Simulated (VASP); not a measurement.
```
HgTe
1.0
    0.00000     3.23000     3.23000
    3.23000     0.00000     3.23000
    3.23000     3.23000     0.00000
Hg Te
1 1
Direct
  0.00000   0.00000   0.00000
  0.25000   0.25000   0.25000
```

The base run (VASP): PBE GGA, plane waves, VASP's PBE PAW potentials (set 64). Settings: 400 eV cut-off, 7×7×7 Γ-centred mesh, Gaussian smearing of 0.050 eV, potentials Hg Te.

The base run took about 10 core-seconds. The timings are rough (shared machines, no repeats); factors under 2 mean little.

Pressures at a finite cut-off, here 400 eV, hold a Pulay part, which the rows that change only ENCUT test.

```csv
setting,cost over the base run,electronic steps,pressure (GPa)
base run,reference,13,3.83
ENCUT = 520,within a factor of 2,13,3.84
"ENCUT = 520, POTCAR Hg Te_GW (PBE.64 set)",within a factor of 2,13,3.79
ENCUT = 800,?,13,?
```

What belongs in the gaps?

- ENCUT = 800, cost over the base run: about 3 times
- ENCUT = 800, pressure (GPa): 3.87

Left out are runs that failed, have no time on record or changed the cell.

The compound is HgTe in the zinc blende structure. The cell was not relaxed at this level.
